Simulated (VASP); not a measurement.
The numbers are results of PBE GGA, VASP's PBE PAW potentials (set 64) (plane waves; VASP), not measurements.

VASP input:

INCAR:
```
ALGO = Normal   # blocked Davidson
MAGMOM = 2*3.6 2*0.0
SIGMA = 0.1   # width (eV)
SYSTEM = MnAs
GGA = PE
LCHARG = .False.
EDIFF = 1E-6   # SCF stop (eV)
LWAVE = .False.
ISMEAR = 1
LASPH = .True.   # aspherical one-centre terms
ENCUT = 400
ISPIN = 2   # spin-polarised
PREC = Normal
NELM = 100   # most electronic steps
ISIF = 2
LREAL = .False.   # projection in real space or not
LORBIT = 10
LMAXMIX = 4
```

File POSCAR:
```
MnAs
1
    1.8104810000    -3.2532210000     0.0000000000
    1.8104810000     3.2532210000     0.0000000000
    0.0000000000     0.0000000000     5.6994760000
Mn As
2 2
Direct
  0.0000000000   0.0000000000   0.5000000000
  0.0000000000   0.0000000000   0.0000000000
  0.3333330000   0.6666670000   0.2500000000
  0.6925820000   0.3592480000   0.7500000000
```

File KPOINTS:
```
Automatic mesh
0
Gamma
9 9 5
0 0 0
```

POTCAR, in this order: Mn_pv As (PBE.64 set). Program: vasp_std.

The run wrote:

OSZICAR:
```
       N       E                     dE             d eps       ncg     rms          rms(c)
DAV:   1     0.292499908532E+03    0.29250E+03   -0.17381E+04 14328   0.123E+03
DAV:   2    -0.132058855182E+02   -0.30571E+03   -0.29339E+03 12952   0.367E+02
DAV:   3    -0.304861665830E+02   -0.17280E+02   -0.16776E+02 14782   0.938E+01
DAV:   4    -0.308577734022E+02   -0.37161E+00   -0.37020E+00 14074   0.131E+01
DAV:   5    -0.308624933615E+02   -0.47200E-02   -0.47182E-02 14454   0.174E+00    0.173E+01
DAV:   6    -0.316902701301E+02   -0.82778E+00   -0.35640E+01 13458   0.612E+01    0.214E+01
DAV:   7    -0.280871485188E+02    0.36031E+01   -0.15177E+01 13268   0.432E+01    0.539E+00
DAV:   8    -0.281865634699E+02   -0.99415E-01   -0.98542E-01 13594   0.549E+00    0.297E+00
DAV:   9    -0.281795380360E+02    0.70254E-02   -0.15258E-01 13828   0.331E+00    0.130E+00
DAV:  10    -0.281822031662E+02   -0.26651E-02   -0.20555E-02 13492   0.948E-01    0.651E-01
DAV:  11    -0.281841593969E+02   -0.19562E-02   -0.64760E-03 14170   0.684E-01    0.174E-01
DAV:  12    -0.281842684102E+02   -0.10901E-03   -0.71739E-04 14908   0.209E-01    0.493E-02
DAV:  13    -0.281842603139E+02    0.80963E-05   -0.64439E-05 13790   0.546E-02    0.290E-02
DAV:  14    -0.281842677070E+02   -0.73931E-05   -0.21259E-05 14238   0.377E-02    0.716E-03
DAV:  15    -0.281842672184E+02    0.48864E-06   -0.14159E-06  8844   0.837E-03
   1 F= -.28184267E+02 E0= -.28184411E+02  d E =0.431260E-03  mag=     6.1147
```

OUTCAR:
```
------------------------ aborting loop because EDIFF is reached ----------------------------------------
  FORCE on cell =-STRESS in cart. coord.  units (eV):
  Direction    XX          YY          ZZ          XY          YZ          ZX
  --------------------------------------------------------------------------------------
  Total       -0.3310365     -1.6673284     -2.2778306      0.4732479      0.0000000      0.0000000
  in kB       -7.8997616    -39.7886554    -54.3575093     11.2934554      0.0000000      0.0000000
  external PRESSURE =     -34.0153088 kB  Pullay stress =       0.0000000 kB
  volume of cell :       67.14
      direct lattice vectors                 reciprocal lattice vectors
     1.810481000 -3.253221000  0.000000000     0.276169703 -0.153693831  0.000000000
     1.810481000  3.253221000  0.000000000     0.276169703  0.153693831  0.000000000
     0.000000000  0.000000000  5.699476000     0.000000000  0.000000000  0.175454726
 POSITION                                       TOTAL-FORCE (eV/Angst)
 -----------------------------------------------------------------------------------
      0.00000      0.00000      2.84974         0.296625      0.030474     -0.038935
      0.00000      0.00000      0.00000         0.296625      0.030474      0.038935
      1.81048      1.08441      1.42487         0.065691      0.164747      0.000000
      1.90432     -1.08441      4.27461        -0.658941     -0.225695      0.000000
 -----------------------------------------------------------------------------------
    total drift:                                0.000087      0.000002      0.000000
  FREE ENERGIE OF THE ION-ELECTRON SYSTEM (eV)
  ---------------------------------------------------
  free  energy   TOTEN  =       -28.1842672184 eV

  energy  without entropy=      -28.1846984780  energy(sigma->0) =      -28.18441097

 total charge

# of ion       s       p       d       tot
------------------------------------------
    1        0.281   6.243   5.070  11.594
    2        0.281   6.243   5.070  11.594
    3        1.226   1.513   0.051   2.791
    4        1.226   1.515   0.052   2.793
--------------------------------------------------
tot          3.014  15.513  10.244  28.771

 magnetization (x)

# of ion       s       p       d       tot
------------------------------------------
    1        0.036   0.023   3.070   3.128
    2        0.036   0.023   3.070   3.128
    3        0.009  -0.142   0.007  -0.126
    4        0.009  -0.143   0.007  -0.126
--------------------------------------------------
tot          0.090  -0.239   6.154   6.004
```
(Selected blocks of OUTCAR.)

The moments were started parallel, and other spin orders were not tried in this run.

The compound is MnAs in a distorted NiAs type structure. The cell is sheared off hexagonal (the angle between its two short axes is 121.8°), and one As atom is displaced from its ideal site. Nothing was relaxed, so the forces and stress are those of this distorted crystal. The run is one of a series of settings (PREC = Normal against the base run), some of them coarse on purpose.
